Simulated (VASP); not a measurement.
The cell holds one CeO2 (fluorite) (111) slab, with vacuum along c, ions free to move until forces fall under 0.03 eV/Å, no reconstruction beyond this cell, dipole correction on. Ionisation potential and electron affinity count from the cell's own band edges, surface states included.

Data:

```
CELL_PARAMETERS angstrom
      3.81667     0.00000     0.00000
     -1.90834     3.30534     0.00000
      0.00000     0.00000    24.31450
ATOMIC_POSITIONS crystal
  O  0.66667 0.33333 0.34162
  O  0.33333 0.66667 0.46742
  O  0.00000 0.00000 0.40489
  O  0.00000 0.00000 0.59511
  O  0.66667 0.33333 0.53258
  O  0.33333 0.66667 0.65838
  Ce 0.33333 0.66667 0.37266
  Ce 0.00000 0.00000 0.50000
  Ce 0.66667 0.33333 0.62734
```

Computed with PBEsol GGA, VASP's PBE PAW potentials (set 64) (plane waves; VASP 6.6.1). Settings: 450 eV cut-off, 6×6×1 Γ-centred mesh, Gaussian smearing of 0.050 eV, potentials O Ce.

### Question
Predict its ionisation potential and electron affinity.

### Answer

| Item | Result |
|---|---|
| ionisation potential | 6.35 eV |
| electron affinity | 4.40 eV |

The cell is a thin slab with vacuum, built from CeO2 (fluorite): (111) face. The run is not spin-polarised, so no magnetic state was tried.
